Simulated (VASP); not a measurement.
Given:

```
VN
1.0
    0.00000     2.03795     2.03795
    2.03795     0.00000     2.03795
    2.03795     2.03795     0.00000
V N
1 1
Direct
  0.00000   0.00000   0.00000
  0.50000   0.50000   0.50000
```

Computed with PBEsol GGA, VASP's PBE PAW potentials (set 64) (plane waves; VASP). Run with 600 eV cut-off, 18×18×18 Γ-centred mesh, first-order Methfessel-Paxton smearing of 0.10 eV, potentials V_sv N.

Stress in GPa, positive for a compressed cell; the cube axes lie along x, y and z, and the ions stay on their sites.

```tsv
strain	σxx	σyy	σzz
none	-0.26	-0.26	-0.26
εzz = +0.5 %	-0.99	-0.99	-3.83
εzz = -0.5 %	0.45	0.45	3.59
εzz = +1.0 %	-1.75	-1.75	-7.08
εzz = -1.0 %	1.18	1.18	7.65
εzz = +1.5 %	-2.56	-2.56	-10.03
εzz = -1.5 %	1.97	1.97	11.89
εzz = +2.0 %	-3.38	-3.38	-12.72
εzz = -2.0 %	2.83	2.83	16.27
```

**Question.** Fit C11 and C12 to these rows, and predict the stress for εzz = +3.0 %.

**Answer.** Least squares on Δσ_i = −C11 ε_i − C12 (ε_j + ε_k) over all components shown gives C11 = 729 GPa and C12 = 152 GPa, and so σxx, σyy, σzz = -4.83, -4.83, -22.12 GPa. The run gave -4.98, -4.98, -17.58 GPa; the difference holds the non-linear terms and numerical noise.

Left out are shears, moved atoms, failed runs and, from the fit, strains beyond ±2.0 %.

The compound is VN in the rock salt structure, which distorts at low temperature. The run is not spin-polarised, so no magnetic state was tried. VASP warned that the highest band is occupied, so more bands are needed.
